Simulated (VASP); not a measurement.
VASP runs on FeBiO$_{3}$ (space group R3c) share one base input (PBE GGA + U (Dudarev), plane waves, VASP's PBE PAW potentials (set 64)) and change the settings named in each case.

**POSCAR**
```
FeBiO3
1
    2.7940600000     1.6131510000     4.6357400000
   -2.7940600000     1.6131510000     4.6357400000
    0.0000000000    -3.2263030000     4.6357400000
Fe Bi O
2 2 6
Direct
  0.2233400000   0.2233400000   0.2233400000
  0.7233400000   0.7233400000   0.7233400000
  0.4989330000   0.4989330000   0.4989330000
  0.9989330000   0.9989330000   0.9989330000
  0.0361500000   0.8848300000   0.4336800000
  0.4336800000   0.0361500000   0.8848300000
  0.8848300000   0.4336800000   0.0361500000
  0.9336800000   0.3848300000   0.5361500000
  0.3848300000   0.5361500000   0.9336800000
  0.5361500000   0.9336800000   0.3848300000
```

### INCAR
```
SYSTEM=FeBiO3
PREC=Accurate; ENCUT=400; LREAL=.FALSE.
LASPH=.TRUE.
EDIFF=1E-6; NELM=100; ALGO=Normal
LMAXMIX=4
ISMEAR=-1; SIGMA=0.05
GGA=PE
ISPIN=2
LDAUL=2 -1 -1
LDAUU=5.3 0 0
LDAUJ=0 0 0
LDAU=.TRUE.; LDAUTYPE=2
ISIF=2
LWAVE=.FALSE.; LCHARG=.FALSE.; LORBIT=11
```

KPOINTS:
```
Automatic mesh
0
Gamma
3 3 3
0 0 0
```

POTCAR, in this order: Fe Bi_d O (PBE.64 set). Program: vasp_std. The INCAR's line for the spin-polarised start is left out here.

```
change                                                                                                                         E(σ→0) (eV/atom)  pressure (GPa)  −TS (eV)
-----------------------------------------------------------------------------------------------------------------------------  ----------------  --------------  --------
base run                                                                                                                                -6.1892           -0.41    0.0000
ISPIN removed, LDAU removed, LDAUJ removed, LDAUL removed, LDAUTYPE removed, LDAUU removed, the spin start removed                      -6.4347          -12.68   -0.0898
GGA = RE                                                                                                                                -5.8482            2.87    0.0000
GGA_COMPAT = .FALSE., ISPIN removed, LNONCOLLINEAR = .TRUE., LSORBIT = .TRUE., another spin-polarised start, program vasp_ncl           -6.2858           -0.22    0.0000
LDAUU = 8.0 0 0                                                                                                                         -6.0772           -2.63    0.0000
```
 Energies of different potentials, functionals or U values have different zeros, so the lower energy of the run without spin and U doesn't make the non-magnetic state the stable one. All runs but that one start ferromagnetic, with equal parallel moments on both Fe atoms, whereas real BiFeO3 is antiferromagnetic; that order was not run here. Unless said otherwise, spin-orbit coupling is left out, though it shifts the bands of the heavy elements here. At 400 eV the pressure can carry a Pulay error.

Left out are runs that ran out of time, are held back, or changed the cell or the kind of run, fixed moments of cells without a moment, rows past the twelfth, gaps on odd meshes, pressures of charged cells and columns that move by less than the noise.

The structure comes from a computed database's FeBiO3 entry; how it stands against other phases isn't given here. The cell was not relaxed at this level.
